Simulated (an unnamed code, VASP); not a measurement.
**BAs: VASP beside the unnamed code**

Aim: how closely do two programs agree when they are given the same cell, functional and k mesh? The cell is generated by rule, not measured, and may not be a known phase. The cell is taken from a series of runs on this material, whose earlier steps may have relaxed, scaled, displaced or heated it; both programs get it as it stands.

Program: the unnamed code. Level of theory: plane waves, with VASP 6.6.1 beside it; PBE. Results are calculated unless marked as measured.

### 1. The structure

The structure is hexagonal, space group P6_3/mmc (No. 194). Conventional cell: a = 3.385 Å, b = 3.385 Å, c = 8.855 Å, α = 90.00°, β = 90.00°, γ = 120.00°. Nearest to B lie 3 As at 1.95 Å. As has 3 B at 1.95 Å nearest. Farther neighbours are not listed.

As a file:

```cif
data_structure
_symmetry_space_group_name_H-M 'P6_3/mmc'
_symmetry_Int_Tables_number 194
_cell_length_a 3.3845
_cell_length_b 3.3845
_cell_length_c 8.8554
_cell_angle_alpha 90.000
_cell_angle_beta 90.000
_cell_angle_gamma 120.000
_cell_volume 87.85
loop_
_atom_site_label
_atom_site_type_symbol
_atom_site_symmetry_multiplicity
_atom_site_Wyckoff_symbol
_atom_site_fract_x
_atom_site_fract_y
_atom_site_fract_z
_atom_site_occupancy
B1 B 2 b 0.00000 0.00000 0.25000 1
As1 As 2 d 0.33333 0.66667 0.75000 1
```

### 2. VASP: relaxation of cell and atoms, PBE, pair 1

The relaxed volume is the usual yardstick between codes: in a stiff, nearly cubic crystal its relative difference is about their pressure difference at one cell divided by the bulk modulus.

Lines of VASP's logs that name or quote its potential files are left out.

INCAR reads:

```
SYSTEM = BAs
PREC = Accurate
ENCUT = 500
EDIFF = 1E-07
NELM = 120
ISMEAR = 0
SIGMA = 0.01
LREAL = .FALSE.
ALGO = Normal
GGA = PE
NBANDS = 14
LORBIT = 11
LWAVE = .FALSE.
LCHARG = .FALSE.
ISIF = 3
IBRION = 2
NSW = 80
EDIFFG = -0.005
LASPH = .TRUE.
GGA_COMPAT = .FALSE.
NELMIN = 4
EFERMI = MIDGAP
KPAR = 2
```

POSCAR reads:

```
BAs
1.0
    3.3845030000      0.0000000000      0.0000000000
   -1.6922520000      2.9310660000      0.0000000000
    0.0000000000      0.0000000000      8.8553920000
B As
2 2
Direct
    0.0000000000      0.0000000000      0.2500000000
    0.0000000000      0.0000000000      0.7500000000
    0.3333334318      0.6666666667      0.7500000000
    0.6666668636      0.3333333333      0.2500000000
```

KPOINTS reads:

```
Automatic mesh
0
Gamma
12 12 4
0 0 0
```

PAW data sets: B and As (PBE family, release 64).

Launch:

```sh
$ mpirun -np 2 vasp_std
```

Numbers of over 12 decimals in the logs are rounded to 6 here.

Log:

```text
[banner, memory and clock lines left out]
running    2 mpi-ranks, on    1 nodes
 distrk:  each k-point on    1 cores,    2 groups
 distr:  one band on    1 cores,    1 groups

 POSCAR found type information on POSCAR B As
 POSCAR found :  2 types and       4 ions
 LDA part: xc-table for (Slater+PW92), standard interpolation
 POSCAR, INCAR and KPOINTS ok, starting setup
 FFT: planning ... GRIDC
 FFT: planning ... GRID_SOFT
 FFT: planning ... GRID
 WAVECAR not read
 entering main loop
       N       E                     dE             d eps       ncg     rms          rms(c)
DAV:   1     0.558517166611E+02    0.55852E+02   -0.60553E+03  1596   0.897E+02
DAV:   2    -0.183845770053E+02   -0.74236E+02   -0.67530E+02  2294   0.154E+02
DAV:   3    -0.225621051816E+02   -0.41775E+01   -0.41397E+01  2082   0.397E+01
DAV:   4    -0.226121927162E+02   -0.50088E-01   -0.50055E-01  1990   0.473E+00
DAV:   5    -0.226131126770E+02   -0.91996E-03   -0.91931E-03  2116   0.616E-01    0.691E+00
DAV:   6    -0.214406689859E+02    0.11724E+01   -0.21120E+00  1932   0.842E+00    0.346E+00
DAV:   7    -0.213281438100E+02    0.11253E+00   -0.30794E-01  2142   0.312E+00    0.155E+00
DAV:   8    -0.212969726552E+02    0.31171E-01   -0.81002E-02  1986   0.151E+00    0.281E-01
DAV:   9    -0.212982993066E+02   -0.13267E-02   -0.26669E-03  2006   0.316E-01    0.138E-01
DAV:  10    -0.212992151495E+02   -0.91584E-03   -0.12189E-03  1830   0.199E-01    0.467E-02
DAV:  11    -0.212992709485E+02   -0.55799E-04   -0.85766E-05  2082   0.612E-02    0.266E-02
DAV:  12    -0.212992817353E+02   -0.10787E-04   -0.35332E-05  1872   0.339E-02    0.575E-03
DAV:  13    -0.212992814301E+02    0.30512E-06   -0.41877E-06  2134   0.134E-02    0.445E-03
DAV:  14    -0.212992819727E+02   -0.54261E-06   -0.30734E-07  1976   0.355E-03    0.603E-04
DAV:  15    -0.212992819927E+02   -0.19964E-07   -0.19507E-08  1524   0.994E-04
   1 F= -.21299282E+02 E0= -.21299282E+02  d E =-.212993E+02
 curvature:   0.00 expect dE= 0.000E+00 dE for cont linesearch  0.000E+00
 trial: gam= 0.00000 g(F)=  0.158E-41 g(S)=  0.354E-02 ort = 0.000E+00 (trialstep = 0.100E+01)
 search vector abs. value=  0.354E-02
 bond charge predicted
       N       E                     dE             d eps       ncg     rms          rms(c)
DAV:   1    -0.213009143063E+02   -0.16323E-02   -0.59853E-02  1908   0.170E+00    0.239E-01
DAV:   2    -0.212990081734E+02    0.19061E-02   -0.30230E-03  2010   0.364E-01    0.132E-01
DAV:   3    -0.212986048907E+02    0.40328E-03   -0.84889E-04  1948   0.156E-01    0.439E-02
DAV:   4    -0.212985429923E+02    0.61898E-04   -0.10134E-04  1898   0.650E-02    0.186E-02
DAV:   5    -0.212985239943E+02    0.18998E-04   -0.22914E-05  2040   0.307E-02    0.135E-02
DAV:   6    -0.212985248718E+02   -0.87750E-06   -0.30165E-06  1908   0.104E-02    0.283E-03
DAV:   7    -0.212985246778E+02    0.19405E-06   -0.69784E-07  2078   0.470E-03    0.633E-04
DAV:   8    -0.212985248613E+02   -0.18355E-06   -0.10054E-07  1550   0.196E-03    0.858E-04
DAV:   9    -0.212985248102E+02    0.51160E-07   -0.68312E-09  1128   0.568E-04
   2 F= -.21298525E+02 E0= -.21298525E+02  d E =0.757183E-03
 trial-energy change:    0.000757  1 .order    0.000702   -0.003540    0.004943
 step:   0.4078(harm=  0.4173)  dis= 0.00000  next Energy=   -21.300000 (dE=-0.718E-03)
 bond charge predicted
       N       E                     dE             d eps       ncg     rms          rms(c)
DAV:   1    -0.213007960352E+02   -0.22712E-02   -0.21048E-02  1926   0.101E+00    0.141E-01
DAV:   2    -0.213001430674E+02    0.65297E-03   -0.10607E-03  1986   0.215E-01    0.785E-02
DAV:   3    -0.213000148638E+02    0.12820E-03   -0.29526E-04  1946   0.923E-02    0.259E-02
DAV:   4    -0.212999988467E+02    0.16017E-04   -0.33858E-05  1854   0.378E-02    0.112E-02
DAV:   5    -0.212999961274E+02    0.27193E-05   -0.77955E-06  2040   0.179E-02    0.800E-03
DAV:   6    -0.212999957998E+02    0.32752E-06   -0.98685E-07  1842   0.592E-03    0.159E-03
DAV:   7    -0.212999957559E+02    0.43900E-07   -0.22204E-07  1794   0.267E-03
   3 F= -.21299996E+02 E0= -.21299996E+02  d E =-.713763E-03
 curvature:  -0.21 expect dE=-0.173E-06 dE for cont linesearch -0.120E-06
 trial: gam=-0.01250 g(F)=  0.877E-42 g(S)=  0.829E-06 ort = 0.451E-04 (trialstep = 0.882E+00)
 search vector abs. value=  0.256E-06
 reached required accuracy - stopping structural energy minimisation
```

Parts of OUTCAR (step 2):

```text
ion  position               nearest neighbor table
   1  0.000  0.000  0.250-   4 1.95   4 1.95   4 1.95
   2  0.000  0.000  0.750-   3 1.95   3 1.95   3 1.95
   3  0.333  0.667  0.750-   2 1.95   2 1.95   2 1.95
   4  0.667  0.333  0.250-   1 1.95   1 1.95   1 1.95

  LATTYP: Found a hexagonal cell.
 ALAT       =     3.3845030000
 C/A-ratio  =     2.6164526963

 Subroutine GETGRP returns: Found 24 space group operations
 (whereof 12 operations were pure point group operations)

The static configuration has the point symmetry D_3d.
 The point group associated with its full space group is D_6h.

 Found     57 irreducible k-points:

   k-points           NKPTS =     57   k-points in BZ     NKDIM =     57   number of bands    NBANDS=     14

   dimension x,y,z NGX =    28 NGY =   28 NGZ =   70
   dimension x,y,z NGXF=    56 NGYF=   56 NGZF=  140

   ENCUT  =  500.0 eV  36.75 Ry    6.06 a.u.   6.17  6.17 16.15*2*pi/ulx,y,z

   NELECT =      16.0000    total number of electrons

 k-points in reciprocal lattice and weights: Automatic mesh
   0.00000000  0.00000000  0.00000000       0.002
   0.08333333  0.00000000  0.00000000       0.010
   0.16666667  0.00000000  0.00000000       0.010
   0.25000000 -0.00000000  0.00000000       0.010
   0.33333333 -0.00000000  0.00000000       0.010
   0.41666667 -0.00000000  0.00000000       0.010
   0.50000000 -0.00000000  0.00000000       0.005
   0.08333333  0.08333333  0.00000000       0.010
   0.16666667  0.08333333  0.00000000       0.021
[...]
0.33333333  0.25000000  0.50000000       0.021
   0.33333333  0.33333333  0.50000000       0.003

 average (electrostatic) potential at core
       1 -31.4548       2 -31.4548       3 -52.8861       4 -52.8861

 E-fermi :   1.8798

 k-point     1 :       0.0000    0.0000    0.0000
  band No.  band energies     occupation
    ...
      4      -1.6475      2.00000
      5       0.1501      2.00000
      6       0.1501      2.00000
      7       0.1633      2.00000
      8       0.1633      2.00000
      9       5.0080      0.00000
     10       5.3894      0.00000
     11       5.3933      0.00000
     12       6.4507      0.00000
     13       6.4507      0.00000
    ...

 k-point     2 :       0.0833    0.0000    0.0000
  band No.  band energies     occupation
    ...
      4      -1.5425      2.00000
      5      -0.4907      2.00000
      6      -0.4662      2.00000
      7      -0.0622      2.00000
      8      -0.0412      2.00000
      9       5.1251      0.00000
     10       5.5450      0.00000
     11       5.5847      0.00000
     12       6.7240      0.00000
     13       6.7540      0.00000
    ...

 k-point     3 :       0.1667    0.0000    0.0000
  band No.  band energies     occupation
    ...
      4      -1.8737      2.00000
      5      -1.8342      2.00000
      6      -1.2316      2.00000
      7      -0.5501      2.00000
      8      -0.5201      2.00000
      9       5.2316      0.00000
     10       5.3597      0.00000
     11       5.5054      0.00000
     12       7.4818      0.00000
     13       7.8751      0.00000
    ...

  Total        0.0048506      0.0048506      0.0046599     -0.0000000     -0.0000000     -0.0000000
  in kB        0.0881325      0.0881325      0.0846667     -0.0000000     -0.0000000     -0.0000000
  external PRESSURE =       0.0869772 kB  Pullay stress =       0.0000000 kB

  energy-cutoff  :      500.00
  volume of cell :       88.18
      direct lattice vectors                 reciprocal lattice vectors
     3.390879275 -0.000000001  0.000000000     0.294908759  0.170265677  0.000000000
    -1.695440139  2.936588019 -0.000000000     0.000000000  0.340531254  0.000000000
     0.000000000 -0.000000000  8.855596520     0.000000000  0.000000000  0.112922941

 POSITION                                       TOTAL-FORCE (eV/Angst)
 -----------------------------------------------------------------------------------
      0.00000     -0.00000      2.21390         0.000000     -0.000000      0.000000
     -0.00000     -0.00000      6.64170         0.000000      0.000000     -0.000000
     -0.00000      1.95773      6.64170         0.000000     -0.000000      0.000000
      1.69544      0.97886      2.21390        -0.000000      0.000000     -0.000000
 -----------------------------------------------------------------------------------
    total drift:                               -0.000144     -0.000000     -0.000000

  FREE ENERGIE OF THE ION-ELECTRON SYSTEM (eV)
  ---------------------------------------------------
  free  energy   TOTEN  =       -21.2999957559 eV

  energy  without entropy=      -21.2999957559  energy(sigma->0) =      -21.29999576

 reached required accuracy - stopping structural energy minimisation

 total charge
# of ion       s       p       d       tot
------------------------------------------
    1        0.681   1.148   0.000   1.829
    2        0.681   1.148   0.000   1.829
    3        1.166   1.703   0.070   2.939
    4        1.166   1.703   0.070   2.939
--------------------------------------------------
tot          3.694   5.702   0.140   9.536

[... 3 further parts left out ...]
```

CONTCAR:

```
BAs
   1.00000000000000
     3.3908792749526819   -0.0000000010877061    0.0000000000000000
    -1.6954401393603031    2.9365880190240947   -0.0000000000000000
     0.0000000000000000   -0.0000000000000000    8.8555965203054630
  B               As
     2     2
Direct
     0.0000000000000000    0.0000000000000000    0.2500000000000000
     0.0000000000000000    0.0000000000000000    0.7500000000000000
     0.3333334317999999    0.6666666667000030    0.7500000000000000
     0.6666668635999997    0.3333333332999970    0.2500000000000000
```

### 3. The unnamed code: relaxation of cell and atoms, PBE, pair 1

The unnamed code runs on its PAW soft_1 files.

The same cell, functional and mesh now go to the unnamed code, which takes its cutoff from its data sets.

input.yaml reads:

```yaml
crystal:
  lattice:
    - [3.3845032122, 0.0, 0.0]
    - [-1.6922516061, 2.9310657609, 0.0]
    - [0.0, 0.0, 8.8553915585]
  atoms:
    - { symbol: B, position: [0.0, 0.0, 0.25] }
    - { symbol: B, position: [0.0, 0.0, 0.75] }
    - { symbol: As, position: [0.3333333333, 0.6666666667, 0.75] }
    - { symbol: As, position: [0.6666666667, 0.3333333333, 0.25] }
kpoints:
  mp_grid: { grid: [12, 12, 4] }
hamiltonian:
  xc: pbe
  pseudopotentials: { kind: paw, paw: { folder: soft_1 } }
scf:
  occupations: { method: fixed }
output:
  forces: true
  stress: true
  eigenvalues: true
relax:
  adjacent_minimum: "off"
  f_tol: 0.001
  max_steps: 60
  cell: { stress_tol: 0.01 }
```

Launch:

```sh
$ dft run input.yaml --threads 4 --pin off --max-ram 10240MiB --backend cpu --events-out ev --progress --plain --runs-dir out
```

Log:

```text
Engine: dft, aarch64-unknown-linux-gnu
Pseudopotentials: kind: paw
Pseudopotential: B, paw, valence charge 3, recommended cutoff 420 eV (normal), soft_1/B.paw
Pseudopotential: As, paw, valence charge 15, recommended cutoff 420 eV (normal), soft_1/As.paw
Functional definition: PBE
  parameter kappa = 0.804
  parameter beta = 0.066725
  exchange = pbe_x(kappa = kappa, mu = beta*pi^2/3)
  correlation = pbe_c(beta = beta)
Crystal: 4 atoms, lattice volume = 87.847 Å³
Basis set: ecut = 420 eV, 1733 PW (Γ), exchange–correlation on 48×48×120 points (8 copies of the dense FFT grid, shifted against one another)
Bands: 22, of which v1, the nominal top of the filled ones, is band 18 counted from 1 (17 counted from 0)
Symmetry: 24 space group operations
Space group: P63/mmc (ITA 194), of the structure as read, at distance tolerance 4.4e-5 Å
k-points: 57 of 576
Non-local potential: B, projectors of the file, l = 0: 2, l = 1: 2, l = 2: 1
Non-local potential: As, projectors of the file, l = 0: 2, l = 1: 2, l = 2: 3, l = 3: 1
PAW form: soft (Blöchl's): semilocal exchange-correlation on the pseudo side does not see the compensation charge
PAW one-centre angular grid: B, 110 points (default); XC on 64 Gauss nodes
PAW one-centre angular grid: As, 590 points (default); XC on 64 Gauss nodes
Initial density: superposition of atomic densities (chi_scale 0.1, normalization cell, long waves kept (reshape's long-wave potential 0.00 eV rms))
Initial wavefunctions: pseudopotential atomic-orbital guess
Functional: x = pbe(κ = 0.804, μ = 0.219515), c = pbe(β = 0.066725)
SCF iter   1: F=—  HF=-10024.026669 eV  |F-HF|=—  |Δ(HF+E_count)|=         —  Δρ=6.24e-2  dr2=4.80e0  ethr=3.10e-3  ⟨swp⟩=4.8  Hψ=5080  notcnv=0  defer=89
preconditioner: auto → Resta (q_TF=auto, 2.351 Å⁻¹)  ε∞=3.7  [insulator: Δε(μ)=0.006 eV  Ē_g=9.660 eV  n_scr=24 (ndim 8)  ℏωp=15.8 eV  f_vac=0.162  ε∞_Penn≈3.7]
SCF iter   2: F=—  HF=-10022.871654 eV  |F-HF|=—  |Δ(HF+E_count)|=    1.16e0  Δρ=2.53e-2  dr2=5.65e-1  ethr=3.10e-3  ⟨swp⟩=3.0  Hψ=2379  notcnv=0  defer=81
SCF iter   3: F=—  HF=-10022.737255 eV  |F-HF|=—  |Δ(HF+E_count)|=   1.34e-1  Δρ=1.06e-2  dr2=1.13e-1  ethr=1.57e-3  ⟨swp⟩=2.8  Hψ=1836  notcnv=0  defer=105
SCF iter   4: F=—  HF=-10022.713520 eV  |F-HF|=—  |Δ(HF+E_count)|=   2.37e-2  Δρ=1.88e-3  dr2=5.92e-3  ethr=3.13e-4  ⟨swp⟩=3.0  Hψ=2661  notcnv=0  defer=107
SCF iter   5: F=—  HF=-10022.712505 eV  |F-HF|=—  |Δ(HF+E_count)|=   1.02e-3  Δρ=1.05e-3  dr2=1.23e-3  ethr=1.64e-5  ⟨swp⟩=2.6  Hψ=2642  notcnv=0  defer=114
SCF iter   6: F=—  HF=-10022.714165 eV  |F-HF|=—  |Δ(HF+E_count)|=   1.66e-3  Δρ=1.83e-4  dr2=4.64e-5  ethr=3.40e-6  ⟨swp⟩=2.1  Hψ=1832  notcnv=0  defer=114
SCF iter   7: F=—  HF=-10022.714235 eV  |F-HF|=—  |Δ(HF+E_count)|=   6.96e-5  Δρ=4.06e-5  dr2=1.85e-6  ethr=1.29e-7  ⟨swp⟩=2.0  Hψ=1746  notcnv=0  defer=98
SCF iter   8: F=-10022.714239 eV  HF=-10022.714239 eV  |F-HF|=1.26e-7  |Δ(HF+E_count)|=   4.10e-6  Δρ=9.06e-6  dr2=9.03e-8  ethr=2.78e-10  ⟨swp⟩=7.1  Hψ=7469  notcnv=0
SCF 1 converged in 8 iterations: F = -10022.714239 eV  dr2 = 9.03e-8
  greatest PAW one-centre occupation: 0.999 electrons in one spin orbital (limit 2), on the As atom at site 3 (counted from 0), in its partial waves of l = 2
relax step   1: F+E_penalty+E_count = -10022.71423875 eV  Δ(F+E_penalty+E_count) = +0.000e0 eV  max|allowed force component| = 2.961e-16 eV/Å  Δτ_max = 0.0000 Å  P = +0.008 GPa  Ω = 87.847 Å³  (8 SCF iters, dr2 threshold 1.00e-7 eV, accepted)
[...]
relax step   2: F+E_penalty+E_count = -10022.71422964 eV  Δ(F+E_penalty+E_count) = +9.103e-6 eV  max|allowed force component| = 2.128e-16 eV/Å  Δτ_max = 0.0000 Å  P = +0.007 GPa  Ω = 87.898 Å³  energy of the carried Pulay correction = -1.531e-5 eV  (5 SCF iters, dr2 threshold 1.05e-9 eV, accepted)
[...]
relax step   3: F+E_penalty+E_count = -10022.71408264 eV  Δ(F+E_penalty+E_count) = +1.470e-4 eV  max|allowed force component| = 3.978e-16 eV/Å  Δτ_max = 0.0000 Å  P = -0.006 GPa  Ω = 88.495 Å³  energy of the carried Pulay correction = -1.954e-4 eV  (7 SCF iters, dr2 threshold 8.93e-10 eV, accepted)
[...]
relax step   4: F+E_penalty+E_count = -10022.71429787 eV  Δ(F+E_penalty+E_count) = -2.152e-4 eV  max|allowed force component| = 2.868e-16 eV/Å  Δτ_max = 0.0000 Å  P = -0.003 GPa  Ω = 88.495 Å³  stress off target by 7.66e-3 GPa  SCF on the basis re-selected at this cell (its energy is not comparable with the rows above)  (5 SCF iters)
basis re-selected at this cell: Δ(F+E_penalty+E_count) = -2.152e-4 eV, ΔP = +0.003 GPa vs the last step (what re-selecting the basis moved, of the pressure what is left beyond the Pulay correction that the steps carried, after the strain that the cell walked since its last selection, with what the two solves' SCF thresholds leave and, on support functions, any second-order correction that the steps lacked; it is no m [...]
SCF converged after 5 iterations
Free energy (F): -10022.714298 eV
Harris-Foulkes:  -10022.714298 eV  (|F-HF|=9.09e-12)
Internal energy: -10022.714298 eV  (E = F + TS)
E sigma→0 (E₀):  -10022.714298 eV
Fermi energy:    4.471378 eV
--- Per-component energies (eV) ---
  E_band       = -645.698079
  E_kinetic    = 288.215654
  E_local      = -5418.009176  (includes V_loc(G=0)·N_el)
  E_nonlocal   = -768.160152
  E_hartree    = 2852.205044
  E_xc         = -203.329960
  E_vxc        = -220.539078  (∫ρ·V_xc dr)
  E_paw        = -4184.408621  (= ΣΔE_a)
  E_vpaw       = -231.615394  (= ΣTr[D̂ρ^β])
  E_aug_tail   = -0.000002  (compensation charges beyond the density's cutoff)
  E_ewald      = -2589.227085
  E_smearing   = -0.000000  (= −TS)
  E_closure    = -0.000000  (closes the sum)
  Σ components = -10022.714298   (vs F -10022.714298, Δ=0.00e0)
--- Forces (eV/Å), atoms counted from 1 ---
  atom   1  B     -0.00000000    -0.00000000     0.00000000
  atom   2  B      0.00000000     0.00000000     0.00000000
  atom   3  As     0.00000000     0.00000000     0.00000000
  atom   4  As     0.00000000    -0.00000000     0.00000000
  max |Σ_I F_I| component: 1.10e-16 eV/Å
--- Stress (GPa, compression-positive) ---
       -0.007659       0.000000       0.000000
        0.000000      -0.007659       0.000000
        0.000000       0.000000       0.005279
  P = ⅓ Tr σ = -0.0033 GPa (-0.033 kbar)
--- Band table (eV; the first three rows and the last of 57) ---
  k-point 0: bands = [... 14 lower, 2.9444, 2.9444, 2.9564, 2.9564, 7.7900, 8.2301, 8.2388, 9.2721]
  k-point 1: bands = [... 14 lower, 2.9462, 2.9462, 2.9547, 2.9547, 8.1116, 8.2300, 8.3704, 9.2806]
  k-point 2: bands = [... 14 lower, 2.9504, 2.9504, 2.9504, 2.9504, 8.2056, 8.2056, 9.3017, 9.3017]
  k-point 56: bands = [... 14 lower, -1.4955, -1.4955, 4.4714, 4.4714, 5.2272, 5.2272, 10.3933, 10.3933]
--- Relaxed structure (3 steps of the walk, 3 accepted, 1 SCFs on fresh bases) ---
  F+E_penalty+E_count = -10022.71429787 eV   max|allowed force component| = 2.868e-16 eV/Å   (the final SCF, on the basis selected at the relaxed cell)
  cell:  # Å, volume = 88.4952 Å³
    - [3.384596, 0.0, 0.0]
    - [-1.692298, 2.931146, 0.0]
    - [0.0, 0.0, 8.920216]
  atoms:
    - { symbol: B, position: [0, 0, 0.250000] }
    - { symbol: B, position: [0, 0, 0.75] }
    - { symbol: As, position: [0.333333, 0.666667, 0.75] }
    - { symbol: As, position: [0.666667, 0.333333, 0.250000] }
```

The job ended after 6 s (4 threads of Arm Neoverse V1, shared host; peak memory 0.4 GiB).

### 4. Comparison

Known differences besides the potentials themselves: fixed occupations in the unnamed code, narrow Gaussian smearing in VASP; the data sets hold 36 valence electrons in the unnamed code (on its PAW soft_1 files) and 16 in VASP; the cutoff is 420 eV in the unnamed code and 500 eV in VASP; the unnamed code adds a Pulay correction to the stress that steers its cell, VASP none. Total energies have different zeros and are not compared.

Compared:

| quantity | unnamed code | VASP | difference |
| --- | --- | --- | --- |
| volume (Å³) | 88.50 | 88.18 | +0.36 % |
| edge a after relaxation, in the typed setting (Å) | 3.385 | 3.391 | -0.19 % |
| edge c after relaxation, in the typed setting (Å) | 8.920 | 8.856 | +0.73 % |

(Part 1 of 2 ends here.)

[Lines on the potential files, build, host, timing and source positions are cut from VASP's logs without a mark.]

[Logs are printed without paths, hosts, clocks, repeated set-up lines and the standing remarks that a program may print on its own settings, such as how far it seeks lower states.]

[Hosts, paths, dates, database ids (printed as entryN), source tags and the programs' standing remarks are cut or masked in the printed files.]

[VASP runs that did not converge can be left out without a line of their own.]
